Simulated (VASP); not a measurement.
A run of VASP 6.6.1 is set up as follows.

INCAR

```
PREC = Accurate
ENCUT = 520
EDIFF = 1E-7
ISMEAR = -1
SIGMA = 0.05
LREAL = F
LASPH = T
NELM = 100
ALGO = Fast
ISIF = 2
LWAVE = F
LCHARG = F
GGA = PE
NBANDS = 52
```

KPOINTS

```
Automatic mesh
0
Gamma
  3 3 3
```

Contents of POSCAR:

```
Na5As2S6
1.0
    5.3476940000      3.0157850000      2.9348810000
   -5.3720940000      3.1266610000      2.8615050000
    0.0838210000     -6.1425810000      2.8983270000
Na As S
5 2 6
Direct
    0.4547013902      0.2616677640      0.9175496464
    0.9177417294      0.4713499459      0.2725841523
    0.2718797037      0.9179769475      0.4717551878
    0.7665659322      0.9661882530      0.4184402565
    0.9723361241      0.4284249751      0.7704296222
   -0.0031006968     -0.0022300969      0.9904950717
    0.4939472778      0.4952285141      0.4978136181
    0.5888570090      0.2462986206      0.2864228288
    0.2900529105      0.5806929353      0.2519872624
    0.2466151014      0.2933352263      0.5897843163
    0.7859958573      0.7525041465      0.0669483860
    0.7534724608      0.0936315700      0.7936488137
    0.0969181197      0.7952961178      0.7476533995
```

Potentials or basis: VASP PAW PBE potentials, release 64 (Na_pv, As, S).

Command:

```bash
$ cat potpaw_PBE.64/Na_pv/POTCAR potpaw_PBE.64/As/POTCAR potpaw_PBE.64/S/POTCAR > POTCAR
$ mpirun -np 1 vasp_std > vasp.out
```

What does it give for the largest force?

1.409 eV/Å.

What does it give for the pressure?

6.5 GPa.

Forces in eV/Å, atoms in the order of the input:
```
Na   0.002 -0.332  0.329
Na   0.056  0.297  0.357
Na  -0.172  0.420  0.365
Na   0.095  0.030 -0.115
Na  -0.241  0.002  0.502
As   0.119  0.171 -0.299
As  -0.041  0.120 -0.271
S    0.076 -1.349 -0.100
S    0.907  1.077 -0.040
S   -0.716  0.127 -0.523
S    0.574 -0.524 -0.505
S   -0.471 -0.756 -0.059
S   -0.188  0.719  0.357
```

Cost: the PBE single point behind this (13 atoms in its input) took 7 min of wall time on one MPI rank of Intel Xeon Platinum 8259CL (Skylake/Cascade Lake). The host was shared with other jobs.
